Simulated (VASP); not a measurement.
YAu: single point with PBEsol

YAu:

```
CELL_PARAMETERS angstrom
3.59314 0.00000 0.00000
0.00000 3.59314 0.00000
0.00000 0.00000 3.59314
ATOMIC_POSITIONS crystal
Y 0.00000 0.00000 0.00000
Au 0.50000 0.50000 0.50000
```

This cell differs from its parent crystal: volume scaled by 1.040.

```yaml
Program: VASP 6.6.1
Task: single point
Functional: PBEsol
Potentials_or_basis: VASP PAW PBE potentials, release 64 (Y_sv, Au)
Cutoff: 520 eV
k_mesh: 8 × 8 × 8
Occupations: gaussian, width 0.05 eV
Spin: no spin polarisation
Dipole_correction: no
Further_INCAR_settings: ALGO = Normal; EDIFF = 1e-06; NBANDS = 18
```

```json
{
  "Pressure": "-3.6 GPa",
  "Band gap on the k mesh": "zero (band 11 reaches 6.82 eV, above the bottom of band 12 at 4.25 eV)"
}
```

Levels at points of the mesh, in eV from the Fermi level:
| k point | band 7 | band 8 | band 9 | band 10 | band 11 | band 12 | band 13 | band 14 | band 15 | band 16 |
| --- | --- | --- | --- | --- | --- | --- | --- | --- | --- | --- |
| (0.00, 0.00, 0.00) | -5.69 | -4.52 | -4.52 | -4.52 | 0.73 | 0.73 | 4.22 | 4.22 | 4.22 | 5.42 |
| (0.50, 0.00, 0.00) | -4.68 | -4.68 | -4.36 | -3.46 | -3.12 | -0.13 | 1.22 | 1.22 | 3.72 | 5.15 |
| (0.50, 0.50, 0.00) | -5.04 | -5.04 | -3.85 | -2.91 | 0.04 | 0.04 | 1.21 | 3.51 | 3.51 | 5.03 |
| (0.50, 0.50, 0.50) | -5.08 | -3.82 | -3.82 | -1.84 | -1.84 | -1.84 | -0.25 | 5.17 | 5.17 | 6.63 |

It took 15 s on 1 thread of Intel(R) Xeon(R) Platinum 8488C (Sapphire Rapids), with other jobs on the host, peak memory 0.19 GiB.

Caveat: the PAW data sets were made with another functional, which shifts forces and pressure a little; spin-orbit coupling is left out, which moves the levels of the heavy elements.
